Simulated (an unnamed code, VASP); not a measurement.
# NbC (NbC strained to the junction's net) in two plane-wave programs

Wanted: the spread between two codes on one cell, functional and k mesh. The cell is generated by rule, not measured, and may not be a known phase. The structure shown is the end of the unnamed-code relaxation below.

Calculated with the unnamed code; plane waves, with VASP 6.6.1 beside it; PBE.

### 1. The starting structure

Symmetry: R-3m, No. 166, trigonal system. The conventional cell has a = 3.182 Å, b = 3.182 Å, c = 7.750 Å, α = 90.00°, β = 90.00°, γ = 120.00°. Nb has 6 C at 2.25 Å nearest. C has 6 Nb at 2.25 Å nearest. Farther neighbours are not listed.

### 2. The unnamed code: relaxation, PBE

The unnamed code runs on its default PAW (the set named soft_2) files.

This run makes the geometry at which the two programs are then compared.

File input.yaml:

```yaml
crystal:
  lattice:
    - [3.182, 0.0, 0.0]
    - [-1.591, 2.7556928348, 0.0]
    - [0.0, 0.0, 7.7941952248]
  atoms:
    - { symbol: Nb, position: [0.0, 0.0, 0.0] }
    - { symbol: C, position: [0.3333333333, 0.6666666667, 0.1666666667] }
    - { symbol: Nb, position: [0.6666666667, 0.3333333333, 0.3333333333] }
    - { symbol: C, position: [0.0, 0.0, 0.5] }
    - { symbol: Nb, position: [0.3333333333, 0.6666666667, 0.6666666667] }
    - { symbol: C, position: [0.6666666667, 0.3333333333, 0.8333333333] }
kpoints:
  mp_grid: { grid: [12, 12, 4] }
scf:
  occupations: { method: fermi_dirac, width: 0.1 }
  max_iter: 150
hamiltonian:
  xc: pbe
relax:
  f_tol: 0.01
  max_steps: 40
  cell: { fix: [a, b, angles] }
```

Launch:

```sh
$ dft run input.yaml --threads 4 --pin off --max-ram 10240MiB --backend cpu --events-out ev --progress --plain --runs-dir out
```

Numbers of over 12 decimals in the logs are rounded to 6 here.

Output:

```text
Engine: dft, aarch64-unknown-linux-gnu
Pseudopotentials: kind: paw
Pseudopotential: Nb, paw, valence charge 13, recommended cutoff 420 eV (normal), Nb.paw
Pseudopotential: C, paw, valence charge 4, recommended cutoff 420 eV (normal), C.paw
Functional definition: PBE
  parameter kappa = 0.804
  parameter beta = 0.066725
  exchange = pbe_x(kappa = kappa, mu = beta*pi^2/3)
  correlation = pbe_c(beta = beta)
Crystal: 6 atoms, lattice volume = 68.344 Å³
Basis set: ecut = 420 eV, 1359 PW (Γ), exchange–correlation on 48×48×108 points (8 copies of the dense FFT grid, shifted against one another)
Bands: 32, of which v1, the nominal top of the filled ones, is band 26 counted from 1 (25 counted from 0)
Symmetry: 36 space group operations
k-points: 69 of 576
Non-local potential: Nb, projectors of the file, l = 0: 3, l = 1: 2, l = 2: 2, l = 3: 1
Non-local potential: C, projectors of the file, l = 0: 2, l = 1: 2, l = 2: 1
PAW form: soft (Blöchl's): semilocal exchange-correlation on the pseudo side does not see the compensation charge
PAW one-centre angular grid: Nb, 590 points (default); XC on 64 Gauss nodes
PAW one-centre angular grid: C, 110 points (default); XC on 64 Gauss nodes
Initial density: superposition of atomic densities (neutral atoms: chi_scale 0, normalization atom), corrected by the library's trained network
Initial wavefunctions: pseudopotential atomic-orbital guess
Functional: x = pbe(κ = 0.804, μ = 0.219515), c = pbe(β = 0.066725)
SCF iter   1: F=—  HF=-14412.981842 eV  |F-HF|=—  |Δ(HF+E_count)|=         —  Δρ=4.45e-3  dr2=1.72e-2  ethr=1.77e-3  ⟨swp⟩=5.0  Hψ=8907  notcnv=0
preconditioner: auto → Kerker (q_TF=auto, 2.598 Å⁻¹)  [metal: Δε(μ)=0.003 eV  Ē_g=7.433 eV  σ=0.100 eV  W_gap=0.01  n_scr=24 (ndim 8)  ℏωp=23.3 eV  f_vac=0.000  D(μ)=2.22/eV (n_scr^D=24)]
SCF iter   2: F=—  HF=-14412.977252 eV  |F-HF|=—  |Δ(HF+E_count)|=   4.59e-3  Δρ=1.10e-3  dr2=5.20e-4  ethr=3.38e-5  ⟨swp⟩=2.1  Hψ=3340  notcnv=0
SCF iter   3: F=—  HF=-14412.977301 eV  |F-HF|=—  |Δ(HF+E_count)|=   4.92e-5  Δρ=5.28e-4  dr2=8.24e-5  ethr=1.02e-6  ⟨swp⟩=2.0  Hψ=2805  notcnv=0
SCF iter   4: F=—  HF=-14412.977390 eV  |F-HF|=—  |Δ(HF+E_count)|=   8.92e-5  Δρ=7.30e-5  dr2=2.35e-6  ethr=1.61e-7  ⟨swp⟩=2.9  Hψ=3810  notcnv=0
iter 5 did not close the SCF: its close was put off for the readings that it lacked (scf_convergence_deferred on its scf_iter line)
SCF iter   5: F=-14412.977391 eV  HF=-14412.977391 eV  |F-HF|=2.37e-9  |Δ(HF+E_count)|=   1.25e-6  Δρ=1.39e-5  dr2=6.54e-8  ethr=4.62e-9  ⟨swp⟩=2.2  Hψ=3046  notcnv=0
SCF iter   6: F=-14412.977391 eV  HF=-14412.977391 eV  |F-HF|=2.28e-9  |Δ(HF+E_count)|=   9.16e-9  Δρ=2.52e-6  dr2=4.92e-9  ethr=1.28e-10  ⟨swp⟩=1.4  Hψ=7033  notcnv=0
SCF 1 converged in 6 iterations: F = -14412.977391 eV  dr2 = 4.92e-9
  greatest PAW one-centre occupation: 0.998 electrons in one spin orbital (limit 2), on the Nb atom at site 4 (counted from 0), in its partial waves of l = 0
relax step   1: F+E_penalty+E_count = -14412.97739130 eV  Δ(F+E_penalty+E_count) = +0.000e0 eV  max|allowed force component| = 2.900e-26 eV/Å  Δτ_max = 0.0000 Å  P = -2.851 GPa  Ω = 68.344 Å³  fix = [a, b, alpha, beta, gamma]  reactions: a -2.788, b -2.788 GPa  (6 SCF iters, dr2 threshold 1.00e-7 eV, accepted)
[...]
relax step   2: F+E_penalty+E_count = -14412.97804177 eV  Δ(F+E_penalty+E_count) = -6.505e-4 eV  max|allowed force component| = 3.510e-26 eV/Å  Δτ_max = 0.0000 Å  P = +0.649 GPa  Ω = 67.543 Å³  energy of the carried Pulay correction = +1.154e-3 eV  fix = [a, b, alpha, beta, gamma]  (5 SCF iters, dr2 threshold 6.00e-7 eV, rejected (line search))
[...]
relax step   3: F+E_penalty+E_count = -14412.98157442 eV  Δ(F+E_penalty+E_count) = -4.183e-3 eV  max|allowed force component| = 2.804e-26 eV/Å  Δτ_max = 0.0000 Å  P = -1.200 GPa  Ω = 67.960 Å³  energy of the carried Pulay correction = +5.518e-4 eV  fix = [a, b, alpha, beta, gamma]  reactions: a -1.781, b -1.781 GPa  (7 SCF iters, accepted)
[...]
relax step   4: F+E_penalty+E_count = -14412.98105711 eV  Δ(F+E_penalty+E_count) = +5.173e-4 eV  max|allowed force component| = 6.786e-26 eV/Å  Δτ_max = 0.0000 Å  P = -1.209 GPa  Ω = 67.960 Å³  fix = [a, b, alpha, beta, gamma]  reactions: a -1.785, b -1.785 GPa  stress off target by 5.61e-2 GPa on what of the cell is left free  SCF on the basis re-selected at this cell (its energy is not comparable with the rows above)  (4 SCF iters)
[...]
relax step   5: F+E_penalty+E_count = -14412.98106904 eV  Δ(F+E_penalty+E_count) = -1.193e-5 eV  max|allowed force component| = 4.246e-26 eV/Å  Δτ_max = 0.0000 Å  P = -1.177 GPa  Ω = 67.953 Å³  energy of the carried Pulay correction = +1.066e-5 eV  fix = [a, b, alpha, beta, gamma]  reactions: a -1.766, b -1.766 GPa  (3 SCF iters, dr2 threshold 7.87e-9 eV, accepted)
[...]
relax step   6: F+E_penalty+E_count = -14412.98106480 eV  Δ(F+E_penalty+E_count) = +4.239e-6 eV  max|allowed force component| = 5.627e-26 eV/Å  Δτ_max = 0.0000 Å  P = -1.177 GPa  Ω = 67.953 Å³  fix = [a, b, alpha, beta, gamma]  reactions: a -1.766, b -1.766 GPa  stress off target by 3.91e-4 GPa on what of the cell is left free  SCF on the basis re-selected at this cell (its energy is not comparable with the rows above)  (3 SCF iters)
basis re-selected at this cell: Δ(F+E_penalty+E_count) = +4.239e-6 eV, ΔP = +0.000 GPa vs the last step (what re-selecting the basis moved, of the pressure what is left beyond the Pulay correction that the steps carried, after the strain that the cell walked since its last selection, with what the two solves' SCF thresholds leave and, on support functions, any second-order correction that the steps lacked; it is no m [...]
SCF converged after 3 iterations
Free energy (F): -14412.981065 eV
Harris-Foulkes:  -14412.981065 eV  (|F-HF|=7.28e-12)
Internal energy: -14412.907607 eV  (E = F + TS)
E sigma→0 (E₀):  -14412.944336 eV
Entropy (-TS):   -0.073458 eV (-12.243 meV/atom)
Fermi energy:    18.505023 eV
--- Per-component energies (eV) ---
  E_band       = -113.379791
  E_kinetic    = 1450.597084
  E_local      = -2129.176156  (includes V_loc(G=0)·N_el)
  E_nonlocal   = 431.219411
  E_hartree    = 646.963312
  E_xc         = -674.642015
  E_vxc        = -822.814527  (∫ρ·V_xc dr)
  E_paw        = -9513.790951  (= ΣΔE_a)
  E_vpaw       = -337.132173  (= ΣTr[D̂ρ^β])
  E_aug_tail   = 0.000052  (compensation charges beyond the density's cutoff)
  E_ewald      = -4624.078343
  E_smearing   = -0.073458  (= −TS)
  E_closure    = 0.000000  (closes the sum)
  Σ components = -14412.981065   (vs F -14412.981065, Δ=0.00e0)
--- Forces (eV/Å), atoms counted from 1 ---
  atom   1  Nb     0.00000000     0.00000000     0.00000000
  atom   2  C     -0.00000000     0.00000000     0.00000000
  atom   3  Nb    -0.00000000    -0.00000000    -0.00000000
  atom   4  C     -0.00000000    -0.00000000     0.00000000
  atom   5  Nb     0.00000000    -0.00000000     0.00000000
  atom   6  C      0.00000000     0.00000000    -0.00000000
  max |Σ_I F_I| component: 7.60e-26 eV/Å
--- Stress (GPa, compression-positive) ---
       -1.765553      -0.000000       0.000000
        0.000000      -1.765553      -0.000000
        0.000000      -0.000000       0.000391
  P = ⅓ Tr σ = -1.1769 GPa (-11.769 kbar)
--- Relaxed structure (4 steps of the walk, 3 accepted, 2 SCFs on fresh bases) ---
  F+E_penalty+E_count = -14412.98106480 eV   max|allowed force component| = 5.627e-26 eV/Å   (the final SCF, on the basis selected at the relaxed cell)
  cell:  # Å, volume = 67.9525 Å³
    - [3.182000, 0, 0]
    - [-1.591000, 2.755693, 0]
    - [0, 0, 7.749515]
  atoms:
    - { symbol: Nb, position: [0, 0, 0] }
    - { symbol: C, position: [0.333333, 0.666667, 0.166667] }
    - { symbol: Nb, position: [0.666667, 0.333333, 0.333333] }
    - { symbol: C, position: [0, 0, 0.5] }
    - { symbol: Nb, position: [0.333333, 0.666667, 0.666667] }
    - { symbol: C, position: [0.666667, 0.333333, 0.833333] }
```

Elapsed: 10 s, on 4 threads of Arm Neoverse V1, shared host; peak memory 0.45 GiB.

### 3. VASP: single point, PBE

The same cell, functional, mesh and smearing now go to VASP, with its own data sets.

Lines of VASP's logs that name or quote its potential files are left out.

File INCAR:

```
SYSTEM = NbC
PREC = Accurate
ENCUT = 600
EDIFF = 1E-06
NELM = 120
ISMEAR = -1
SIGMA = 0.1
LREAL = .FALSE.
ALGO = Normal
GGA = PE
NBANDS = 31
LASPH = .TRUE.
LORBIT = 11
LWAVE = .FALSE.
LCHARG = .FALSE.
ISIF = 2
GGA_COMPAT = .FALSE.
KPAR = 2
```

File POSCAR:

```
NbC
1.0
    3.1820000000      0.0000000000      0.0000000000
   -1.5910000000      2.7556928348      0.0000000000
    0.0000000000      0.0000000000      7.7495146292
Nb C
3 3
Direct
    0.0000000000      0.0000000000      0.0000000000
    0.6666666667      0.3333333333      0.3333333333
    0.3333333333      0.6666666667      0.6666666667
    0.3333333333      0.6666666667      0.1666666667
    0.0000000000      0.0000000000      0.5000000000
    0.6666666667      0.3333333333      0.8333333333
```

File KPOINTS:

```
Automatic mesh
0
Gamma
12 12 4
0 0 0
```

Potentials, in the order of the species: Nb_sv and C (PBE family, release 64).

Launch:

```sh
$ mpirun -np 2 vasp_std
```

Output:

```text
[banner, memory and clock lines left out]
running    2 mpi-ranks, on    1 nodes
 distrk:  each k-point on    1 cores,    2 groups
 distr:  one band on    1 cores,    1 groups

 POSCAR found type information on POSCAR NbC
 POSCAR found :  2 types and       6 ions
 LDA part: xc-table for (Slater+PW92), standard interpolation
 POSCAR, INCAR and KPOINTS ok, starting setup
 FFT: planning ... GRIDC
 FFT: planning ... GRID_SOFT
 FFT: planning ... GRID
 WAVECAR not read
 entering main loop
       N       E                     dE             d eps       ncg     rms          rms(c)
DAV:   1     0.667876964018E+03    0.66788E+03   -0.29806E+04  4278   0.190E+03
DAV:   2    -0.140206723479E+02   -0.68190E+03   -0.66835E+03  5121   0.721E+02
DAV:   3    -0.697662874050E+02   -0.55746E+02   -0.54608E+02  7884   0.160E+02
DAV:   4    -0.728627975954E+02   -0.30965E+01   -0.30753E+01  6829   0.300E+01
DAV:   5    -0.730089281657E+02   -0.14613E+00   -0.14578E+00  6962   0.713E+00    0.222E+01
DAV:   6    -0.618041476663E+02    0.11205E+02   -0.78316E+01  6428   0.451E+01    0.667E+00
DAV:   7    -0.616514305754E+02    0.15272E+00   -0.46634E+00  7105   0.127E+01    0.362E+00
DAV:   8    -0.616730444205E+02   -0.21614E-01   -0.50808E-01  6734   0.362E+00    0.147E+00
DAV:   9    -0.616744954219E+02   -0.14510E-02   -0.14373E-01  7696   0.251E+00    0.600E-01
DAV:  10    -0.616713618073E+02    0.31336E-02   -0.25646E-02  6876   0.106E+00    0.208E-01
DAV:  11    -0.616716720529E+02   -0.31025E-03   -0.12090E-03  5392   0.314E-01    0.264E-02
DAV:  12    -0.616716653488E+02    0.67041E-05   -0.94015E-05  7666   0.882E-02    0.166E-02
DAV:  13    -0.616716557737E+02    0.95751E-05   -0.46737E-05  7268   0.496E-02    0.891E-03
DAV:  14    -0.616716547320E+02    0.10417E-05   -0.38199E-06  4072   0.128E-02    0.719E-03
DAV:  15    -0.616716550462E+02   -0.31420E-06   -0.13876E-06  3581   0.759E-03
   1 F= -.61671655E+02 E0= -.61634927E+02  d E =-.734568E-01
```

From OUTCAR (step 3):

```text
ion  position               nearest neighbor table
   1  0.000  0.000  0.000-   4 2.25   6 2.25   4 2.25   6 2.25   6 2.25   4 2.25
   2  0.667  0.333  0.333-   4 2.25   4 2.25   5 2.25   4 2.25   5 2.25   5 2.25
   3  0.333  0.667  0.667-   6 2.25   6 2.25   5 2.25   6 2.25   5 2.25   5 2.25
   4  0.333  0.667  0.167-   2 2.25   2 2.25   1 2.25   2 2.25   1 2.25   1 2.25
   5  0.000  0.000  0.500-   2 2.25   3 2.25   3 2.25   2 2.25   2 2.25   3 2.25
   6  0.667  0.333  0.833-   3 2.25   3 2.25   1 2.25   3 2.25   1 2.25   1 2.25

  LATTYP: Found a hexagonal cell.
 ALAT       =     3.1820000000
 C/A-ratio  =     2.4354225736

 Subroutine GETGRP returns: Found 12 space group operations
 (whereof 12 operations were pure point group operations)

The static configuration has the point symmetry D_3d.

 Found     69 irreducible k-points:

   k-points           NKPTS =     69   k-points in BZ     NKDIM =     69   number of bands    NBANDS=     31

   dimension x,y,z NGX =    28 NGY =   28 NGZ =   64
   dimension x,y,z NGXF=    56 NGYF=   56 NGZF=  128

   ENCUT  =  600.0 eV  44.10 Ry    6.64 a.u.   6.36  6.36 15.48*2*pi/ulx,y,z

   NELECT =      51.0000    total number of electrons

 k-points in reciprocal lattice and weights: Automatic mesh
   0.00000000  0.00000000  0.00000000       0.002
   0.08333333  0.00000000  0.00000000       0.010
   0.16666667  0.00000000  0.00000000       0.010
   0.25000000  0.00000000  0.00000000       0.010
   0.33333333  0.00000000  0.00000000       0.010
   0.41666667  0.00000000  0.00000000       0.010
   0.50000000  0.00000000  0.00000000       0.005
   0.08333333  0.08333333  0.00000000       0.010
   0.16666667  0.08333333  0.00000000       0.021
[...]
0.33333333  0.25000000  0.50000000       0.021
   0.33333333  0.33333333  0.50000000       0.003

 average (electrostatic) potential at core
       1 -77.1607       2 -77.1607       3 -77.1607       4 -42.5828       5 -42.5828
       6 -42.5828

 E-fermi :  12.3790

 k-point     1 :       0.0000    0.0000    0.0000
  band No.  band energies     occupation
    ...
     23      11.0574      2.00000
     24      11.1303      1.99999
     25      12.1374      1.83608
     26      12.1374      1.83608
     27      12.1795      1.76062
     28      12.7066      0.07284
     29      12.7071      0.07247
     30      13.4170      0.00006
     31      13.4235      0.00006

 k-point     2 :       0.0833    0.0000    0.0000
  band No.  band energies     occupation
    ...
     22      10.4366      2.00000
     23      10.7187      2.00000
     24      10.7339      2.00000
     25      11.2840      1.99996
     26      11.9025      1.98311
     27      12.5575      0.28731
     28      12.6632      0.11018
     29      13.0392      0.00271
     30      13.5656      0.00001
     31      13.6068      0.00001

 k-point     3 :       0.1667    0.0000    0.0000
  band No.  band energies     occupation
    ...
     23       9.6855      2.00000
     24       9.9456      2.00000
     25      11.4359      1.99984
     26      11.8559      1.98937
     27      12.2438      1.58904
     28      12.9148      0.00938
     29      13.1512      0.00089
     30      14.1593      0.00000
     31      14.3793      0.00000

  Total       -0.9873802     -0.9873802     -0.2376364      0.0000000     -0.0000000     -0.0000000
  in kB      -23.2803503    -23.2803503     -5.6029659      0.0000000     -0.0000000     -0.0000000
  external PRESSURE =     -17.3878888 kB  Pullay stress =       0.0000000 kB

  energy-cutoff  :      600.00
  volume of cell :       67.95
      direct lattice vectors                 reciprocal lattice vectors
     3.182000000  0.000000000  0.000000000     0.314267756  0.181442574  0.000000000
    -1.591000000  2.755692835  0.000000000     0.000000000  0.362885147  0.000000000
     0.000000000  0.000000000  7.749514629     0.000000000  0.000000000  0.129040340

 POSITION                                       TOTAL-FORCE (eV/Angst)
 -----------------------------------------------------------------------------------
      0.00000      0.00000      0.00000        -0.000000     -0.000000     -0.000000
      1.59100      0.91856      2.58317        -0.000000      0.000000      0.000000
     -0.00000      1.83713      5.16634         0.000000     -0.000000     -0.000000
     -0.00000      1.83713      1.29159         0.000000     -0.000000     -0.000000
      0.00000      0.00000      3.87476         0.000000     -0.000000     -0.000000
      1.59100      0.91856      6.45793         0.000000     -0.000000     -0.000000
 -----------------------------------------------------------------------------------
    total drift:                               -0.000000      0.000000      0.000000

  FREE ENERGIE OF THE ION-ELECTRON SYSTEM (eV)
  ---------------------------------------------------
  free  energy   TOTEN  =       -61.6716550462 eV

  energy  without entropy=      -61.5981982707  energy(sigma->0) =      -61.63492666

 total charge
# of ion       s       p       d       tot
------------------------------------------
    1        2.164   6.079   2.373  10.616
    2        2.164   6.079   2.373  10.616
    3        2.164   6.079   2.373  10.616
    4        0.877   1.526   0.000   2.404
    5        0.877   1.526   0.000   2.404
    6        0.877   1.526   0.000   2.404
--------------------------------------------------
tot          9.124  22.815   7.120  39.059

[... 3 further parts left out ...]
```

The run ends at a pressure of -1.74 GPa.

### 4. Comparison

Known differences besides the potentials themselves: the cutoff is 420 eV in the unnamed code and 600 eV in VASP; the unnamed code's pressure holds a Pulay correction, VASP's none. Total energies have different zeros and are not compared.

Compared:

```csv
quantity,unnamed code,VASP,difference
pressure (GPa),-1.18,-1.74,+0.56
```

### 5. What came out

```
difference in pressure (single point, PBE) : 0.56 GPa
```

What this shows: The difference in pressure is 0.56 GPa (single point, PBE), within the 1 GPa picked in this series as the mark of a large difference. How closely two codes agree says nothing of how well the functional describes the real material.

[Lines on the potential files, build, host, timing and source positions are cut from VASP's logs without a mark.]

[Logs are printed without paths, hosts, clocks, repeated set-up lines and the standing remarks that a program may print on its own settings, such as how far it seeks lower states.]

[Hosts, paths, dates, database ids (printed as entryN), source tags and the programs' standing remarks are cut or masked in the printed files.]

[VASP runs that did not converge can be left out without a line of their own.]
